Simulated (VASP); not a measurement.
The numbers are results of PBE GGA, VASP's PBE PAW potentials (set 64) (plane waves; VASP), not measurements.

VASP ran on this input.

**INCAR**
```
! general
SYSTEM  = Ga31InAs32
PREC    = Normal
ENCUT   = 400
LREAL   = Auto   ! projection in real space or not
LASPH   = T
ISYM    = 0
NELECT  = 254.0

! electronic loop
EDIFF   = 1E-5   ! SCF stop (eV)
NELM    = 100   ! most electronic steps
NELMIN  = 4
ALGO    = Fast   ! Davidson, then RMM-DIIS
LMAXMIX = 4   ! l cut-off of mixed one-centre charges

! smearing
ISMEAR  = 0
SIGMA   = 0.05

! functional
GGA     = PE

! ions
IBRION  = 2
NSW     = 60
ISIF    = 2   ! forces and stress, cell fixed
EDIFFG  = -0.03

! output
LWAVE   = F
LCHARG  = F
```

### POSCAR
```
Ga31InAs32
1
   11.5222104212    -0.0000000000    -0.0000000000
   -0.0000000000    11.5222104212     0.0000000000
    0.0000000000     0.0000000000    11.5222104212
Ga As In
31 32 1
Direct
  0.5000000000   0.0000000000   0.0000000000
  0.7500000000   0.2500000000   0.0000000000
  0.7500000000   0.0000000000   0.2500000000
  0.0000000000   0.0000000000   0.0000000000
  0.2500000000   0.2500000000   0.0000000000
  0.5000000000   0.5000000000   0.0000000000
  0.7500000000   0.7500000000   0.0000000000
  0.2500000000   0.0000000000   0.2500000000
  0.5000000000   0.2500000000   0.2500000000
  0.7500000000   0.5000000000   0.2500000000
  0.5000000000   0.0000000000   0.5000000000
  0.7500000000   0.2500000000   0.5000000000
  0.7500000000   0.0000000000   0.7500000000
  0.0000000000   0.5000000000   0.0000000000
  0.2500000000   0.7500000000   0.0000000000
  0.0000000000   0.2500000000   0.2500000000
  0.2500000000   0.5000000000   0.2500000000
  0.5000000000   0.7500000000   0.2500000000
  0.0000000000   0.0000000000   0.5000000000
  0.2500000000   0.2500000000   0.5000000000
  0.7500000000   0.7500000000   0.5000000000
  0.2500000000   0.0000000000   0.7500000000
  0.5000000000   0.2500000000   0.7500000000
  0.7500000000   0.5000000000   0.7500000000
  0.0000000000   0.7500000000   0.2500000000
  0.0000000000   0.5000000000   0.5000000000
  0.2500000000   0.7500000000   0.5000000000
  0.0000000000   0.2500000000   0.7500000000
  0.2500000000   0.5000000000   0.7500000000
  0.5000000000   0.7500000000   0.7500000000
  0.0000000000   0.7500000000   0.7500000000
  0.6250000000   0.1250000000   0.1250000000
  0.8750000000   0.3750000000   0.1250000000
  0.8750000000   0.1250000000   0.3750000000
  0.1250000000   0.1250000000   0.1250000000
  0.3750000000   0.3750000000   0.1250000000
  0.6250000000   0.6250000000   0.1250000000
  0.8750000000   0.8750000000   0.1250000000
  0.3750000000   0.1250000000   0.3750000000
  0.6254130000   0.3791350000   0.3785160000
  0.8750000000   0.6250000000   0.3750000000
  0.6250000000   0.1250000000   0.6250000000
  0.8750000000   0.3750000000   0.6250000000
  0.8750000000   0.1250000000   0.8750000000
  0.1250000000   0.6250000000   0.1250000000
  0.3750000000   0.8750000000   0.1250000000
  0.1250000000   0.3750000000   0.3750000000
  0.3759360000   0.6266890000   0.3753570000
  0.6250000000   0.8750000000   0.3750000000
  0.1250000000   0.1250000000   0.6250000000
  0.3760740000   0.3791450000   0.6264650000
  0.6228940000   0.6213760000   0.6265390000
  0.8750000000   0.8750000000   0.6250000000
  0.3750000000   0.1250000000   0.8750000000
  0.6250000000   0.3750000000   0.8750000000
  0.8750000000   0.6250000000   0.8750000000
  0.1250000000   0.8750000000   0.3750000000
  0.1250000000   0.6250000000   0.6250000000
  0.3750000000   0.8750000000   0.6250000000
  0.1250000000   0.3750000000   0.8750000000
  0.3750000000   0.6250000000   0.8750000000
  0.6250000000   0.8750000000   0.8750000000
  0.1250000000   0.8750000000   0.8750000000
  0.4995300000   0.4975620000   0.5034130000
```

File KPOINTS:
```
Automatic
0
Gamma
1 1 1
0 0 0
```

POTCAR, in this order: Ga As In (PBE.64 set). Program: vasp_gam.

The cell is charged, with a uniform compensating background. The supercell is sampled at Γ alone, which is coarse: total energies, pressure and levels can be off, energies of defects by several tenths of an eV.

Question: Predict the energy per atom (σ→0).

Answer: 
```json
{
 "energy per atom (σ→0)": "-4.112 eV/atom"
}
```

### OSZICAR
```
...
   9 F= -.26320868E+03 E0= -.26317017E+03  d E =-.160623E-01
       N       E                     dE             d eps       ncg     rms          rms(c)
DAV:   1    -0.263210415350E+03   -0.17380E-02   -0.79892E-02   336   0.525E-01    0.114E-01
RMM:   2    -0.263210877194E+03   -0.46184E-03   -0.56141E-03   320   0.136E-01    0.346E-02
RMM:   3    -0.263210950807E+03   -0.73613E-04   -0.84052E-04   331   0.542E-02    0.200E-02
RMM:   4    -0.263210953659E+03   -0.28523E-05   -0.13000E-04   323   0.216E-02    0.815E-03
RMM:   5    -0.263210955919E+03   -0.22599E-05   -0.24917E-05   215   0.977E-03
  10 F= -.26321096E+03 E0= -.26317242E+03  d E =-.227858E-02
```

The cell is a supercell with a defect, built from GaAs (zinc blende): In_Ga, charge +2. In has as many valence electrons as the Ga it replaces, so the two missing electrons leave holes at the top of the valence band, not in a level of the defect. The run is not spin-polarised, so no state with unpaired spins was tried.
